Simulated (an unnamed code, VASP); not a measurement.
# TaO2 (1T-TaO2 3 layers, AA) in two plane-wave programs, part 2 of 2

Aim: how closely do two programs agree when they are given the same cell, functional and k mesh? Of the first pair: The structure shown is the start of the unnamed-code relaxation below; VASP solves that cell, so the two are compared at the walk's first step.

VASP 6.6.1 and the unnamed code.

So far: Starting point; the unnamed code: relaxation, PBE with D3(BJ).

## (3) VASP: single point, PBE with D3(BJ), start cell, pair 1

Level of this step: PBE with D3(BJ), zero-moment start; plane waves and PAW (O, Ta_pv) (VASP).

The same cell, functional, mesh and smearing now go to VASP, with its own data sets.

Lines of VASP's logs that name or quote its potential files are left out.

Contents of INCAR:

```
SYSTEM = TaO2
PREC = Accurate
ENCUT = 520
EDIFF = 1E-06
NELM = 200
ISMEAR = -1
SIGMA = 0.05
LREAL = .FALSE.
ALGO = Normal
GGA = PE
IVDW = 12
NBANDS = 48
ISPIN = 2
MAGMOM = -0 -0 -0 -0 -0 -0 -0 -0 -0
LASPH = .TRUE.
LMAXMIX = 4
LORBIT = 11
LWAVE = .FALSE.
LCHARG = .FALSE.
ISIF = 2
LDIPOL = .TRUE.
IDIPOL = 3
DIPOL = 0.5 0.5 0.5
LVHAR = .TRUE.
GGA_COMPAT = .FALSE.
NELMDL = -8
KPAR = 2
```

Contents of POSCAR:

```
TaO2
1.0
    3.1844900000      0.0000000000      0.0000000000
   -1.5922450000      2.7578490000      0.0000000000
    0.0000000000      0.0000000000     57.3577090000
O Ta
6 3
Direct
    0.6666666667      0.3333333333      0.3853013027
    0.3333333333      0.6666666667      0.4280605071
    0.6666666667      0.3333333333      0.4786204065
    0.3333333333      0.6666666667      0.5213795935
    0.6666666667      0.3333333333      0.5719394929
    0.3333333333      0.6666666667      0.6146986973
    0.0000000000      0.0000000000      0.4066809049
    0.0000000000      0.0000000000      0.5000000000
    0.0000000000      0.0000000000      0.5933190951
```

Contents of KPOINTS:

```
Automatic mesh
0
Gamma
12 12 1
0 0 0
```

PAW data sets: O and Ta_pv (PBE family, release 64).

Launch:

```sh
> mpirun -np 2 vasp_std
```

Numbers of over 12 decimals in the logs are rounded to 6 here.

The program printed:

```text
[banner, memory and clock lines left out]
running    2 mpi-ranks, on    1 nodes
 distrk:  each k-point on    1 cores,    2 groups
 distr:  one band on    1 cores,    1 groups

 POSCAR found type information on POSCAR O Ta
 POSCAR found :  2 types and       9 ions
 LDA part: xc-table for (Slater+PW92), standard interpolation
|                                                                             |
|           W    W    AA    RRRRR   N    N  II  N    N   GGGG   !!!           |
|           W    W   A  A   R    R  NN   N  II  NN   N  G    G  !!!           |
|           W    W  A    A  R    R  N N  N  II  N N  N  G       !!!           |
|           W WW W  AAAAAA  RRRRR   N  N N  II  N  N N  G  GGG   !            |
|           WW  WW  A    A  R   R   N   NN  II  N   NN  G    G                |
|           W    W  A    A  R    R  N    N  II  N    N   GGGG   !!!           |
|                                                                             |
|     One of the lattice vectors is very long (>50 A), but AMIN is rather     |
|     large. This can spoil convergence since charge sloshing might occur     |
|     along the long lattice vector. If problems with convergence are         |
|     observed, try to decrease AMIN to a smaller value (e.g. 0.01).          |
|     Note: This warning only applies if the self-consistency cycle is        |
|     used.                                                                   |
|                                                                             |

 POSCAR, INCAR and KPOINTS ok, starting setup
 FFT: planning ... GRIDC
 FFT: planning ... GRID_SOFT
 FFT: planning ... GRID
 WAVECAR not read
 entering main loop
       N       E                     dE             d eps       ncg     rms          rms(c)
DAV:   1     0.573169862392E+03    0.57317E+03   -0.32866E+04  4552   0.114E+03
DAV:   2    -0.211548666166E+02   -0.59432E+03   -0.57807E+03  5008   0.287E+02
DAV:   3    -0.979941216696E+02   -0.76839E+02   -0.75731E+02  4272   0.998E+01
DAV:   4    -0.100315644202E+03   -0.23215E+01   -0.22885E+01  4728   0.183E+01
DAV:   5    -0.100368748014E+03   -0.53104E-01   -0.52922E-01  4584   0.262E+00
DAV:   6    -0.100370398128E+03   -0.16501E-02   -0.16496E-02  4688   0.450E-01
DAV:   7    -0.100370464981E+03   -0.66853E-04   -0.66845E-04  4688   0.831E-02
DAV:   8    -0.100370468075E+03   -0.30936E-05   -0.30934E-05  4328   0.174E-02    0.349E+01
DAV:   9    -0.857584204568E+02    0.14612E+02   -0.87543E+01  4272   0.432E+01    0.158E+01
DAV:  10    -0.843415400379E+02    0.14169E+01   -0.11462E+01  4192   0.156E+01    0.103E+01
DAV:  11    -0.887584378761E+02   -0.44169E+01   -0.29323E+01  4352   0.127E+01    0.836E+00
DAV:  12    -0.840255932704E+02    0.47328E+01   -0.58048E+00  4520   0.713E+00    0.248E+00
DAV:  13    -0.839947819348E+02    0.30811E-01   -0.95760E-01  4408   0.237E+00    0.106E+00
DAV:  14    -0.839783928266E+02    0.16389E-01   -0.32127E-01  4464   0.101E+00    0.578E-01
[...]
DAV:  21    -0.839724493503E+02   -0.38437E-05   -0.49638E-05  3768   0.154E-02    0.414E-03
DAV:  22    -0.839724585577E+02   -0.92073E-05   -0.10168E-06  2248   0.479E-03    0.246E-03
DAV:  23    -0.839724620180E+02   -0.34604E-05   -0.95183E-07  2192   0.235E-03    0.581E-04
DAV:  24    -0.839724696737E+02   -0.76556E-05   -0.11930E-07  2272   0.127E-03    0.547E-04
DAV:  25    -0.839724765041E+02   -0.68305E-05   -0.70641E-08  2256   0.757E-04    0.698E-04
DAV:  26    -0.839724797281E+02   -0.32240E-05   -0.59528E-08  2216   0.658E-04    0.244E-04
DAV:  27    -0.839724832043E+02   -0.34761E-05   -0.43603E-08  2352   0.521E-04    0.126E-04
DAV:  28    -0.839724835467E+02   -0.34244E-06   -0.10304E-08  2184   0.283E-04
   1 F= -.85386638E+02 E0= -.85356816E+02  d E =-.596448E-01  mag=    -0.0000
```

From OUTCAR (step 3):

```text
ion  position               nearest neighbor table
   1  0.667  0.333  0.385-   7 2.21   7 2.21   7 2.21
   2  0.333  0.667  0.428-   7 2.21   7 2.21   7 2.21
   3  0.667  0.333  0.479-   8 2.21   8 2.21   8 2.21
   4  0.333  0.667  0.521-   8 2.21   8 2.21   8 2.21
   5  0.667  0.333  0.572-   9 2.21   9 2.21   9 2.21
   6  0.333  0.667  0.615-   9 2.21   9 2.21   9 2.21
   7  0.000  0.000  0.407-   2 2.21   1 2.21   2 2.21   1 2.21   1 2.21   2 2.21
   8  0.000  0.000  0.500-   4 2.21   3 2.21   4 2.21   3 2.21   3 2.21   4 2.21
   9  0.000  0.000  0.593-   6 2.21   5 2.21   6 2.21   5 2.21   5 2.21   6 2.21

  LATTYP: Found a hexagonal cell.
 ALAT       =     3.1844900000
 C/A-ratio  =    18.0115839585

 Subroutine GETGRP returns: Found 12 space group operations
 (whereof 12 operations were pure point group operations)

The static configuration has the point symmetry D_3d.

 Found     19 irreducible k-points:

   k-points           NKPTS =     19   k-points in BZ     NKDIM =     19   number of bands    NBANDS=     48

   dimension x,y,z NGX =    24 NGY =   24 NGZ =  432
   dimension x,y,z NGXF=    48 NGYF=   48 NGZF=  864

   ENCUT  =  520.0 eV  38.22 Ry    6.18 a.u.   5.92  5.92106.65*2*pi/ulx,y,z

   NELECT =      69.0000    total number of electrons

 k-points in reciprocal lattice and weights: Automatic mesh
   0.00000000  0.00000000  0.00000000       0.007
   0.08333333  0.00000000  0.00000000       0.042
   0.16666667  0.00000000  0.00000000       0.042
   0.25000000  0.00000000  0.00000000       0.042
   0.33333333  0.00000000  0.00000000       0.042
   0.41666667  0.00000000  0.00000000       0.042
   0.50000000  0.00000000  0.00000000       0.021
   0.08333333  0.08333333  0.00000000       0.042
   0.16666667  0.08333333  0.00000000       0.083
[...]
0.33333333  0.25000000  0.00000000       0.083
   0.33333333  0.33333333  0.00000000       0.014

 dipolmoment           0.000000      0.000000      0.000000 electrons x Angstroem

 average (electrostatic) potential at core
       1 -79.9659       2 -79.9690       3 -79.9671       4 -79.9671       5 -79.9690
       6 -79.9659       7 -48.5976       8 -48.5958       9 -48.5976

 E-fermi :  -3.4623

 spin component 1
 k-point     1 :       0.0000    0.0000    0.0000
  band No.  band energies     occupation
    ...
     29      -6.7856      1.00000
     30      -6.7734      1.00000
     31      -6.7734      1.00000
     32      -6.7617      1.00000
     33      -6.7617      1.00000
     34      -3.2695      0.02072
     35      -3.2695      0.02072
     36      -3.2657      0.01920
     37      -3.2657      0.01920
     38      -3.2606      0.01739
    ...

 k-point     2 :       0.0833    0.0000    0.0000
  band No.  band energies     occupation
    ...
     29      -6.9369      1.00000
     30      -6.8980      1.00000
     31      -6.8835      1.00000
     32      -6.8693      1.00000
     33      -6.7158      1.00000
     34      -3.3155      0.05039
     35      -3.3083      0.04390
     36      -3.2995      0.03706
     37      -3.1134      0.00093
     38      -3.1100      0.00087
    ...

 k-point     3 :       0.1667    0.0000    0.0000
  band No.  band energies     occupation
    ...
     31      -6.9367      1.00000
     32      -6.7855      1.00000
     33      -6.6391      1.00000
     34      -3.4814      0.59445
     35      -3.4672      0.52436
     36      -3.4518      0.44753
     37      -2.7226      0.00000
     38      -2.7200      0.00000
     39      -2.7163      0.00000
     40      -2.2144      0.00000
    ...

 k-point     4 :       0.2500    0.0000    0.0000
  band No.  band energies     occupation
    ...
     32      -6.7854      1.00000
     33      -6.7082      1.00000
     34      -3.7088      0.99282
     35      -3.6941      0.99040
     36      -3.6785      0.98692
     37      -2.2281      0.00000
     38      -2.2251      0.00000
     39      -2.2210      0.00000
     40      -2.0192      0.00000
     41      -1.9887      0.00000
    ...

 k-point     5 :       0.3333    0.0000    0.0000
  band No.  band energies     occupation
    ...
     32      -7.0020      1.00000
     33      -6.9098      1.00000
     34      -3.9250      0.99990
     35      -3.9130      0.99988
     36      -3.9007      0.99984
     37      -1.7243      0.00000
     38      -1.7215      0.00000
     39      -1.7174      0.00000
     40      -1.7160      0.00000
     41      -1.7079      0.00000
    ...

 k-point     6 :       0.4167    0.0000    0.0000
  band No.  band energies     occupation
    ...
     32      -7.2107      1.00000
     33      -7.0834      1.00000
     34      -4.0832      1.00000
     35      -4.0716      0.99999
     36      -4.0613      0.99999
     37      -1.4119      0.00000
     38      -1.4036      0.00000
     39      -1.3948      0.00000
     40      -1.3163      0.00000
     41      -1.3151      0.00000
    ...

 Edisp (eV)   -1.41415

  Total     -24.32664   -24.32664   -20.65792     0.00000     0.00000     0.00000
  in kB     -77.37320   -77.37319   -65.70449     0.00000     0.00000     0.00000
  external pressure =      -73.48 kB  Pullay stress =        0.00 kB

  energy-cutoff  :      520.00
  volume of cell :      503.74
      direct lattice vectors                 reciprocal lattice vectors
     3.184490000  0.000000000  0.000000000     0.314022026  0.181300717  0.000000000
    -1.592245000  2.757849000  0.000000000     0.000000000  0.362601433  0.000000000
     0.000000000  0.000000000 57.357709000     0.000000000  0.000000000  0.017434448

 POSITION                                       TOTAL-FORCE (eV/Angst)
 -----------------------------------------------------------------------------------
      1.59225      0.91928     22.10000        -0.000000     -0.000000      2.678429
     -0.00000      1.83857     24.55257        -0.000000     -0.000000     -2.661584
      1.59225      0.91928     27.45257         0.000000      0.000000      2.664100
     -0.00000      1.83857     29.90514        -0.000000     -0.000000     -2.664100
      1.59225      0.91928     32.80514         0.000000      0.000000      2.661584
     -0.00000      1.83857     35.25771         0.000000      0.000000     -2.678429
      0.00000      0.00000     23.32628        -0.000000      0.000000      0.064439
      0.00000      0.00000     28.67885        -0.000000      0.000000      0.000000
      0.00000      0.00000     34.03142        -0.000000      0.000000     -0.064439
 -----------------------------------------------------------------------------------
    total drift:                                0.000000      0.000000      0.000000

  FREE ENERGIE OF THE ION-ELECTRON SYSTEM (eV)
  ---------------------------------------------------
  free  energy   TOTEN  =       -85.3866382818 eV

  energy  without entropy=      -85.3269934570  energy(sigma->0) =      -85.35681587

 vacuum level on the upper side and lower side of the slab         2.381         2.381

 total charge
# of ion       s       p       d       tot
------------------------------------------
    1        1.575   3.346   0.000   4.921
    2        1.575   3.346   0.000   4.921
    3        1.575   3.346   0.000   4.921
    4        1.575   3.346   0.000   4.921
    5        1.575   3.346   0.000   4.921
    6        1.575   3.346   0.000   4.921
    7        0.273   6.180   2.042   8.495
    8        0.273   6.180   2.042   8.495
    9        0.273   6.180   2.042   8.495
--------------------------------------------------
tot         10.270  38.617   6.126  55.012

 magnetization (x)
# of ion       s       p       d       tot
------------------------------------------
    1       -0.000  -0.000   0.000  -0.000
    2        0.000  -0.000   0.000  -0.000
    3       -0.000  -0.000   0.000  -0.000
    4       -0.000  -0.000   0.000  -0.000
    5        0.000  -0.000   0.000  -0.000
    6       -0.000  -0.000   0.000  -0.000
    7       -0.000   0.000  -0.000  -0.000
    8       -0.000  -0.000  -0.000  -0.000
    9       -0.000   0.000  -0.000  -0.000
--------------------------------------------------
tot         -0.000  -0.000  -0.000  -0.000

[... 4 further parts left out ...]
```

This run allows spin, but its moments start at zero, where symmetry between the spins tends to hold them. Its electron count is odd, so without a moment it is a metal by construction.

## (4) Differences

Known differences besides the potentials themselves: the unnamed code cuts the interaction across the vacuum, VASP repeats the sheet with a dipole correction (LDIPOL); the data sets hold 75 valence electrons in the unnamed code (on its default PAW (the set named soft_2) files) and 69 in VASP; the cutoff is 420 eV in the unnamed code and 520 eV in VASP. Total energies have different zeros and are not compared.

Forces (eV/Å; atoms numbered as in POSCAR):

```csv
atom,"unnamed code x, y, z","VASP x, y, z"
O1,"0.000, 0.000, 2.718","0.000, 0.000, 2.678"
O2,"0.000, 0.000, -2.700","0.000, 0.000, -2.662"
O3,"0.000, 0.000, 2.703","0.000, 0.000, 2.664"
O4,"0.000, 0.000, -2.703","0.000, 0.000, -2.664"
O5,"0.000, 0.000, 2.700","0.000, 0.000, 2.662"
O6,"0.000, 0.000, -2.718","0.000, 0.000, -2.678"
Ta7,"0.000, 0.000, 0.065","0.000, 0.000, 0.064"
Ta8,"0.000, 0.000, 0.000","0.000, 0.000, 0.000"
Ta9,"0.000, 0.000, -0.065","0.000, 0.000, -0.064"
```

The forces differ by 18 meV/Å r.m.s., which is 1.5 % of the r.m.s. force of 1.258 eV/Å (both taken over all components). Moments aren't recorded for both runs of this pair, so they may hold unlike magnetic states. Where the cell holds vacuum, a pressure given here is an average over it and none of the material.

## (5) the unnamed code: relaxation, PBE with D3(BJ)

This run makes the geometry at which the two programs are then compared.

The structure compared here is the end of the unnamed-code relaxation.

This is the run of step 2 again, met here at its other cell.

## (6) VASP: single point, PBE with D3(BJ), relaxed cell, pair 2

The same cell, functional, mesh and smearing now go to VASP, with its own data sets.

INCAR is that of step 3.

Contents of POSCAR:

```
TaO2
1.0
    3.0310293200      0.0000000000      0.0000000000
   -1.5155146600      2.6249483908      0.0000000000
    0.0000000000      0.0000000000     57.3577089714
O Ta
6 3
Direct
    0.6666666667      0.3333333333      0.3969264686
    0.3333333333      0.6666666667      0.4360665987
    0.6666666667      0.3333333333      0.4804640260
    0.3333333333      0.6666666667      0.5195359740
    0.6666666667      0.3333333333      0.5639334013
    0.3333333333      0.6666666667      0.6030735314
    0.0000000000      0.0000000000      0.4165303988
    0.0000000000      0.0000000000      0.5000000000
    0.0000000000      0.0000000000      0.5834696012
```

KPOINTS is that of step 3.

Launch:

```sh
> mpirun -np 2 vasp_std
```

The program printed:

```text
[banner, memory and clock lines left out]
running    2 mpi-ranks, on    1 nodes
[...]
LDA part: xc-table for (Slater+PW92), standard interpolation
 [... a notice as in an earlier step ...]

 POSCAR, INCAR and KPOINTS ok, starting setup
[...]
entering main loop
       N       E                     dE             d eps       ncg     rms          rms(c)
DAV:   1     0.610609517195E+03    0.61061E+03   -0.33843E+04  4568   0.115E+03
DAV:   2    -0.251270118951E+02   -0.63574E+03   -0.61912E+03  5008   0.303E+02
DAV:   3    -0.986052256959E+02   -0.73478E+02   -0.72447E+02  4288   0.102E+02
DAV:   4    -0.100505588666E+03   -0.19004E+01   -0.18660E+01  4592   0.177E+01
[...]
DAV:  27    -0.858767209894E+02   -0.61259E-05   -0.17170E-07  2672   0.114E-03    0.559E-04
DAV:  28    -0.858767243969E+02   -0.34075E-05   -0.13766E-07  2736   0.957E-04    0.269E-04
DAV:  29    -0.858767253948E+02   -0.99784E-06   -0.36272E-08  2464   0.515E-04
   1 F= -.87610996E+02 E0= -.87581690E+02  d E =-.586124E-01  mag=     0.0000
```

From OUTCAR (step 6):

```text
 Edisp (eV)   -1.73427

  Total       0.65719     0.65719     0.26294    -0.00000     0.00000     0.00000
  in kB       2.30727     2.30727     0.92315    -0.00000     0.00000     0.00000
  external pressure =        1.85 kB  Pullay stress =        0.00 kB

 POSITION                                       TOTAL-FORCE (eV/Angst)
 -----------------------------------------------------------------------------------
      1.51551      0.87498     22.76679         0.000000      0.000000     -0.059802
     -0.00000      1.74997     25.01178        -0.000000     -0.000000      0.060574
      1.51551      0.87498     27.55832        -0.000000      0.000000     -0.060504
     -0.00000      1.74997     29.79939         0.000000     -0.000000      0.060504
      1.51551      0.87498     32.34593         0.000000      0.000000     -0.060574
     -0.00000      1.74997     34.59092        -0.000000     -0.000000      0.059802
      0.00000      0.00000     23.89123        -0.000000      0.000000     -0.002975
      0.00000      0.00000     28.67885        -0.000000      0.000000      0.000000
      0.00000      0.00000     33.46648        -0.000000     -0.000000      0.002975
 -----------------------------------------------------------------------------------
    total drift:                                0.000000     -0.000000      0.000000

  FREE ENERGIE OF THE ION-ELECTRON SYSTEM (eV)
  ---------------------------------------------------
  free  energy   TOTEN  =       -87.6109962398 eV

  energy  without entropy=      -87.5523838586  energy(sigma->0) =      -87.58169005

 magnetization (x)
# of ion       s       p       d       tot
------------------------------------------
    1       -0.000   0.000   0.000   0.000
    2        0.000   0.000   0.000   0.000
    3       -0.000  -0.000   0.000  -0.000
    4       -0.000  -0.000   0.000  -0.000
    5        0.000   0.000   0.000   0.000
    6       -0.000   0.000   0.000   0.000
    7        0.000   0.000   0.000   0.000
    8       -0.000  -0.000  -0.000  -0.000
    9        0.000   0.000   0.000   0.000
--------------------------------------------------
tot          0.000   0.000   0.000   0.000

[... 1 part as in an earlier step ...]

[... 2 further parts left out ...]
[key lines of the parts left out:]
E-fermi :  -2.6465
```

## (7) Side by side

What differs besides the data sets and the points named for the pairs above, as far as they apply: the data sets hold 75 valence electrons in the unnamed code (on its default PAW (the set named soft_2) files) and 69 in VASP. Total energies have different zeros and are not compared.

Forces (eV/Å; atoms numbered as in POSCAR):

```csv
atom,"unnamed code x, y, z","VASP x, y, z"
O1,"0.000, 0.000, 0.000","0.000, 0.000, -0.060"
O2,"0.000, 0.000, 0.001","0.000, 0.000, 0.061"
O3,"0.000, 0.000, 0.000","0.000, 0.000, -0.061"
O4,"0.000, 0.000, 0.000","0.000, 0.000, 0.061"
O5,"0.000, 0.000, -0.001","0.000, 0.000, -0.061"
O6,"0.000, 0.000, 0.000","0.000, 0.000, 0.060"
Ta7,"0.000, 0.000, 0.000","0.000, 0.000, -0.003"
Ta8,"0.000, 0.000, 0.000","0.000, 0.000, 0.000"
Ta9,"0.000, 0.000, 0.000","0.000, 0.000, 0.003"
```

The forces differ by 28 meV/Å r.m.s., where the r.m.s. force is 0.000 eV/Å in the unnamed code and 0.028 eV/Å in VASP: the atoms lie near their places of rest in the unnamed code, so a percentage would say little (all taken over all components). Where the cell holds vacuum, a pressure given here is an average over it and none of the material.

## (8) What the set-up changes

Further runs change the set-up of one program: the unnamed code's method, potentials or start, or VASP's data sets, cutoff or form of LDA. The table gives that difference for each run.

```csv
run,r.m.s. force difference (meV/Å)
as above,28
VASP with the data sets O and Ta_sv_GW,12
```

## (9) Results

```yaml
r_m_s_force_difference_single_point_pbe_with_d3_bj_start_cell_pair_1: 1.5 % of the r.m.s. force
r_m_s_force_difference_single_point_pbe_with_d3_bj_relaxed_cell_pair_2: 28 meV/Å
```

**Reading.** The r.m.s. force difference is 28 meV/Å (single point, PBE with D3(BJ), relaxed cell, pair 2), beyond the 12 meV/Å picked in this series as the mark of a large difference. The data sets hold unlike numbers of valence electrons (75 in the unnamed code and 69 in VASP), so part of the differences may come from the potentials. Single point, PBE with D3(BJ), relaxed cell, pair 2, VASP with the data sets O and Ta_sv_GW: r.m.s. force difference goes from 28 to 12 meV/Å. Such differences can come from data sets, numerical settings and the points named under the comparisons, not from the functional's error against experiment.

[Lines on the potential files, build, host, timing and source positions are cut from VASP's logs without a mark.]

[Logs are printed without paths, hosts, clocks, repeated set-up lines and the standing remarks that a program may print on its own settings, such as how far it seeks lower states.]

[Hosts, paths, dates, database ids (printed as entryN), source tags and the programs' standing remarks are cut or masked in the printed files.]

[VASP runs that did not converge can be left out without a line of their own.]
